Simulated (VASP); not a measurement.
Consider the following.

```
TiSe2
1.0
    3.63126     0.00000     0.00000
   -1.81563     3.14476     0.00000
    0.00000     0.00000     6.48093
Ti Se
1 2
Direct
  0.00000   0.00000   0.00000
  0.33333   0.66667   0.23993
  0.66667   0.33333   0.76007
```

The numbers are results of PBE GGA, VASP's PBE PAW potentials (set 64) (plane waves; VASP), not measurements. Numerical set-up: 300 eV cut-off, 7×7×4 Γ-centred mesh shifted by (0.5, 0.5, 0.5), Fermi-Dirac smearing of 0.10 eV, potentials Ti_sv Se.

At this cut-off the stress carries a Pulay error, which pulls relaxed volumes low.

### Question
Give the stress tensor in GPa (positive for a compressed cell).

### Answer

```
-4.03   0.00   0.00
 0.00  -4.03   0.00
 0.00   0.00  -2.64
```
The pressure is its mean diagonal, -3.56 GPa.

The structure comes from a computed database's TiSe2 entry; how it stands against other phases isn't given here. The cell was not relaxed at this level.
